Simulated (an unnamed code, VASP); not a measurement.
# PtSeS (1T-PtSSe monolayer): VASP beside the unnamed code, part 2 of 2

Wanted: the spread between two codes on one cell, functional and k mesh. The structure shown is the start of the unnamed-code relaxation below; VASP solves that cell, so the two are compared at the walk's first step.

VASP 6.6.1 and the unnamed code.

So far: Set-up; the unnamed code: relaxation, PBE with D3(BJ).

**3. VASP: single point, PBE with D3(BJ), start cell**

Level of this step: PBE with D3(BJ); plane waves and PAW (Se, Pt, S) (VASP).

The same cell, functional, mesh and smearing now go to VASP, with its own data sets.

Lines of VASP's logs that name or quote its potential files are left out.

INCAR reads:

```
SYSTEM = PtSeS
PREC = Accurate
ENCUT = 400
EDIFF = 1E-06
NELM = 120
ISMEAR = -1
SIGMA = 0.05
LREAL = .FALSE.
ALGO = Normal
GGA = PE
IVDW = 12
NBANDS = 17
LASPH = .TRUE.
LORBIT = 11
LWAVE = .FALSE.
LCHARG = .FALSE.
ISIF = 2
LDIPOL = .TRUE.
IDIPOL = 3
DIPOL = 0.5 0.5 0.502
LVHAR = .TRUE.
GGA_COMPAT = .FALSE.
EFERMI = MIDGAP
NELMDL = -8
```

POSCAR reads:

```
PtSeS
1.0
    3.6600000000      0.0000000000      0.0000000000
   -1.8300000000      3.1696530000      0.0000000000
    0.0000000000      0.0000000000     35.2224080000
Se Pt S
1 1 1
Direct
    0.6666666667      0.3333333333      0.4698713387
    0.0000000000      1.0000000000      0.5047349403
    0.3333333334      0.6666666666      0.5301286613
```

KPOINTS reads:

```
Automatic mesh
0
Gamma
12 12 1
0 0 0
```

The projector-augmented-wave data sets are Se, Pt and S (PBE family, release 64).

Started as:

```
mpirun -np 1 vasp_std
```

Numbers of over 12 decimals in the logs are rounded to 6 here.

The log of the run:

```text
[banner, memory and clock lines left out]
running    1 mpi-ranks, on    1 nodes
 distrk:  each k-point on    1 cores,    1 groups
 distr:  one band on    1 cores,    1 groups

 POSCAR found type information on POSCAR SePtS
 POSCAR found :  3 types and       3 ions
 LDA part: xc-table for (Slater+PW92), standard interpolation
 POSCAR, INCAR and KPOINTS ok, starting setup
 FFT: planning ... GRIDC
 FFT: planning ... GRID_SOFT
 FFT: planning ... GRID
 WAVECAR not read
 entering main loop
       N       E                     dE             d eps       ncg     rms          rms(c)
DAV:   1     0.177153168098E+03    0.17715E+03   -0.58006E+03   646   0.719E+02
DAV:   2     0.636528664361E+01   -0.17079E+03   -0.16005E+03  1132   0.147E+02
DAV:   3    -0.150028525161E+02   -0.21368E+02   -0.21275E+02   805   0.712E+01
DAV:   4    -0.153823497014E+02   -0.37950E+00   -0.37869E+00   911   0.114E+01
DAV:   5    -0.153897293370E+02   -0.73796E-02   -0.73767E-02   886   0.152E+00
DAV:   6    -0.153899814810E+02   -0.25214E-03   -0.25212E-03   978   0.269E-01
DAV:   7    -0.153899897850E+02   -0.83039E-05   -0.83038E-05   945   0.401E-02
DAV:   8    -0.153899900909E+02   -0.30597E-06   -0.30600E-06   850   0.726E-03    0.190E+01
DAV:   9    -0.143549007137E+02    0.10351E+01   -0.65913E+00   823   0.235E+01    0.111E+01
DAV:  10    -0.142817438786E+02    0.73157E-01   -0.18995E+00   828   0.133E+01    0.442E+00
DAV:  11    -0.141874459031E+02    0.94298E-01   -0.24429E-01   843   0.495E+00    0.924E-01
DAV:  12    -0.141855808568E+02    0.18650E-02   -0.36934E-02   856   0.148E+00    0.250E-01
DAV:  13    -0.141857525562E+02   -0.17170E-03   -0.19307E-03   920   0.348E-01    0.216E-01
DAV:  14    -0.141859626427E+02   -0.21009E-03   -0.83103E-04   903   0.146E-01    0.101E-01
DAV:  15    -0.141859776928E+02   -0.15050E-04   -0.78879E-05   903   0.494E-02    0.441E-02
DAV:  16    -0.141860386678E+02   -0.60975E-04   -0.16225E-05   843   0.234E-02    0.193E-02
DAV:  17    -0.141860766459E+02   -0.37978E-04   -0.40229E-06   784   0.115E-02    0.973E-03
DAV:  18    -0.141861272170E+02   -0.50571E-04   -0.56611E-06   771   0.861E-03    0.296E-03
DAV:  19    -0.141861525876E+02   -0.25371E-04   -0.18788E-06   754   0.416E-03    0.184E-03
DAV:  20    -0.141861813394E+02   -0.28752E-04   -0.46522E-06   663   0.563E-03    0.239E-03
DAV:  21    -0.141861872849E+02   -0.59455E-05   -0.47124E-07   741   0.203E-03    0.691E-04
DAV:  22    -0.141861908867E+02   -0.36018E-05   -0.22070E-07   642   0.142E-03    0.677E-04
DAV:  23    -0.141861924996E+02   -0.16129E-05   -0.46244E-08   688   0.756E-04    0.726E-04
DAV:  24    -0.141861932763E+02   -0.77667E-06   -0.14191E-08   701   0.456E-04
   1 F= -.15058864E+02 E0= -.15058862E+02  d E =-.333180E-05
```

Parts of OUTCAR (step 3):

```text
ion  position               nearest neighbor table
   1  0.667  0.333  0.470-   2 2.44   2 2.44   2 2.44
   2  0.000  0.000  0.505-   3 2.29   3 2.29   3 2.29   1 2.44   1 2.44   1 2.44
   3  0.333  0.667  0.530-   2 2.29   2 2.29   2 2.29

  LATTYP: Found a hexagonal cell.
 ALAT       =     3.6600000000
 C/A-ratio  =     9.6236087432

 Subroutine GETGRP returns: Found  6 space group operations
 (whereof  6 operations were pure point group operations)

The static configuration has the point symmetry C_3v.

 Found     19 irreducible k-points:

   k-points           NKPTS =     19   k-points in BZ     NKDIM =     19   number of bands    NBANDS=     17

   dimension x,y,z NGX =    24 NGY =   24 NGZ =  240
   dimension x,y,z NGXF=    48 NGYF=   48 NGZF=  480

   ENCUT  =  400.0 eV  29.40 Ry    5.42 a.u.   5.97  5.97 57.44*2*pi/ulx,y,z

   NELECT =      22.0000    total number of electrons

 k-points in reciprocal lattice and weights: Automatic mesh
   0.00000000  0.00000000  0.00000000       0.007
   0.08333333 -0.00000000  0.00000000       0.042
   0.16666667 -0.00000000  0.00000000       0.042
   0.25000000 -0.00000000  0.00000000       0.042
   0.33333333  0.00000000  0.00000000       0.042
   0.41666667  0.00000000  0.00000000       0.042
   0.50000000 -0.00000000  0.00000000       0.021
   0.08333333  0.08333333  0.00000000       0.042
   0.16666667  0.08333333  0.00000000       0.083
[...]
0.33333333  0.25000000  0.00000000       0.083
   0.33333333  0.33333333  0.00000000       0.014

 dipolmoment           0.000000      0.000000      0.050970 electrons x Angstroem

 average (electrostatic) potential at core
       1 -62.5201       2 -78.8214       3 -95.7431

 E-fermi :  -3.2405

 k-point     1 :       0.0000    0.0000    0.0000
  band No.  band energies     occupation
    ...
      7      -7.7127      2.00000
      8      -5.3976      2.00000
      9      -4.6613      2.00000
     10      -4.6613      2.00000
     11      -4.6136      2.00000
     12      -0.7407      0.00000
     13      -0.7407      0.00000
     14       0.4339      0.00000
     15       1.2896      0.00000
     16       1.3290      0.00000
    ...

 k-point     2 :       0.0833   -0.0000    0.0000
  band No.  band energies     occupation
    ...
      7      -7.7826      2.00000
      8      -5.5965      2.00000
      9      -4.9858      2.00000
     10      -4.6701      2.00000
     11      -4.2231      2.00000
     12      -1.2579      0.00000
     13      -0.9031      0.00000
     14       0.6322      0.00000
     15       1.4501      0.00000
     16       1.4862      0.00000
    ...

 k-point     3 :       0.1667   -0.0000    0.0000
  band No.  band energies     occupation
    ...
      7      -7.9426      2.00000
      8      -6.2267      2.00000
      9      -4.8839      2.00000
     10      -4.7929      2.00000
     11      -4.0038      2.00000
     12      -2.1719      0.00000
     13      -1.1724      0.00000
     14       1.0488      0.00000
     15       1.7715      0.00000
     16       1.8205      0.00000
    ...

 Edisp (eV)   -0.87267

  Total       5.60970     5.60970     5.19795     0.00000    -0.00000     0.00000
  in kB      21.99572    21.99572    20.38126     0.00000    -0.00000     0.00000
  external pressure =       21.46 kB  Pullay stress =        0.00 kB

  energy-cutoff  :      400.00
  volume of cell :      408.61
      direct lattice vectors                 reciprocal lattice vectors
     3.660000000  0.000000000  0.000000000     0.273224044  0.157745974  0.000000000
    -1.830000000  3.169653000  0.000000000     0.000000000  0.315491948  0.000000000
     0.000000000  0.000000000 35.222408000     0.000000000  0.000000000  0.028391017

 POSITION                                       TOTAL-FORCE (eV/Angst)
 -----------------------------------------------------------------------------------
      1.83000      1.05655     16.55000         0.000000      0.000000     -1.678114
      0.00000      0.00000     17.77798        -0.000000      0.000000     -1.857758
      0.00000      2.11310     18.67241         0.000000     -0.000000      3.535872
 -----------------------------------------------------------------------------------
    total drift:                               -0.000001     -0.000000     -0.000017

  FREE ENERGIE OF THE ION-ELECTRON SYSTEM (eV)
  ---------------------------------------------------
  free  energy   TOTEN  =       -15.0588641099 eV

  energy  without entropy=      -15.0588607781  energy(sigma->0) =      -15.05886244

 vacuum level on the upper side and lower side of the slab         2.064         1.268

 total charge
# of ion       s       p       d       tot
------------------------------------------
    1        1.485   2.302   0.074   3.861
    2        0.741   0.891   8.091   9.723
    3        1.348   2.341   0.000   3.689
--------------------------------------------------
tot          3.574   5.534   8.165  17.273

[... 3 further parts left out ...]
```

**4. Comparison**

Known differences besides the potentials themselves: the unnamed code cuts the interaction across the vacuum, VASP repeats the sheet with a dipole correction (LDIPOL); the data sets hold 40 valence electrons in the unnamed code (on its default PAW (the set named soft_2) files) and 22 in VASP; the cutoff is 420 eV in the unnamed code and 400 eV in VASP. Total energies have different zeros and are not compared.

Forces (eV/Å; atoms numbered as in POSCAR):

```
atom       unnamed x, y, z          VASP x, y, z
 Se1  0.000, 0.000, -1.679  0.000, 0.000, -1.678
 Pt2  0.000, 0.000, -1.884  0.000, 0.000, -1.858
  S3   0.000, 0.000, 3.563   0.000, 0.000, 3.536
```

The forces differ by 13 meV/Å r.m.s., which is 0.9 % of the r.m.s. force of 1.444 eV/Å (both taken over all components). Where the cell holds vacuum, a pressure given here is an average over it and none of the material.

**5. What came out**

```
r.m.s. force difference (single point, PBE with D3(BJ), start cell) : 0.87 % of the r.m.s. force
```

In words: The r.m.s. force difference is 0.87 % of the r.m.s. force (single point, PBE with D3(BJ), start cell), within the 3 % picked in this series as the mark of a large difference. The data sets hold unlike numbers of valence electrons (40 in the unnamed code and 22 in VASP), so part of the differences may come from the potentials. Such differences can come from data sets, numerical settings and the points named under the comparisons, not from the functional's error against experiment.

[Lines on the potential files, build, host, timing and source positions are cut from VASP's logs without a mark.]

[Logs are printed without paths, hosts, clocks, repeated set-up lines and the standing remarks that a program may print on its own settings, such as how far it seeks lower states.]

[Hosts, paths, dates, database ids (printed as entryN), source tags and the programs' standing remarks are cut or masked in the printed files.]

[VASP runs that did not converge can be left out without a line of their own.]
